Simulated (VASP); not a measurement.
Here is the system:

```
NaF
1.0
    0.00000     2.34605     2.34605
    2.34605     0.00000     2.34605
    2.34605     2.34605     0.00000
Na F
1 1
Direct
  0.00000   0.00000   0.00000
  0.50000   0.50000   0.50000
```

Calculation: PBE GGA, VASP's PBE PAW potentials (set 64) (plane waves; VASP). Settings: 600 eV cut-off, 10×10×10 Γ-centred mesh, Gaussian smearing of 0.050 eV, potentials Na_pv F.

Each row applies one change to this cell, which was relaxed at other settings and keeps the small stress of the first row; at a fixed cut-off the stress holds a Pulay part, so it need not integrate to ΔE exactly. Stress is in GPa, positive when the cell is compressed; gaps are those on the k-mesh, and 0.00 means metallic.

```json
[
 {"change": "none", "ΔE (meV/atom)": "0.0", "σxx": "0.04", "σyy": "0.04", "σzz": "0.04", "largest shear component, with its sign (GPa)": "0.00", "gap (eV)": "6.10"},
 {"change": "isotropic strain of +0.5 %", "ΔE (meV/atom)": "0.0", "σxx": "-0.63", "σyy": "-0.63", "σzz": "-0.63", "largest shear component, with its sign (GPa)": "0.00", "gap (eV)": "6.03"},
 {"change": "isotropic strain of -4.0 %", "ΔE (meV/atom)": "___", "σxx": "___", "σyy": "___", "σzz": "___", "largest shear component, with its sign (GPa)": "___", "gap (eV)": "___"},
 {"change": "isotropic strain of +3.0 %", "ΔE (meV/atom)": "___", "σxx": "___", "σyy": "___", "σzz": "___", "largest shear component, with its sign (GPa)": "___", "gap (eV)": "___"},
 {"change": "isotropic strain of +1.0 %", "ΔE (meV/atom)": "0.7", "σxx": "-1.25", "σyy": "-1.25", "σzz": "-1.25", "largest shear component, with its sign (GPa)": "0.00", "gap (eV)": "5.95"},
 {"change": "shear strain γ_xz = -4.0 %", "ΔE (meV/atom)": "1.7", "σxx": "0.06", "σyy": "0.00", "σzz": "0.06", "largest shear component, with its sign (GPa)": "1.08", "gap (eV)": "6.05"}
]
```

**Question.** Fill in the missing entries.

**Answer.** 
- isotropic strain of +3.0 %, ΔE (meV/atom): 10.9
- isotropic strain of +3.0 %, σxx: -3.31
- isotropic strain of +3.0 %, σyy: -3.31
- isotropic strain of +3.0 %, σzz: -3.31
- isotropic strain of +3.0 %, largest shear component, with its sign (GPa): 0.00
- isotropic strain of +3.0 %, gap (eV): 5.67
- isotropic strain of -4.0 %, ΔE (meV/atom): 34.8
- isotropic strain of -4.0 %, σxx: 7.55
- isotropic strain of -4.0 %, σyy: 7.55
- isotropic strain of -4.0 %, σzz: 7.55
- isotropic strain of -4.0 %, largest shear component, with its sign (GPa): 0.00
- isotropic strain of -4.0 %, gap (eV): 6.79

Failed runs are left out, and for metals the shear rows, which the mesh's noise covers.

The compound is NaF in the rock salt structure.
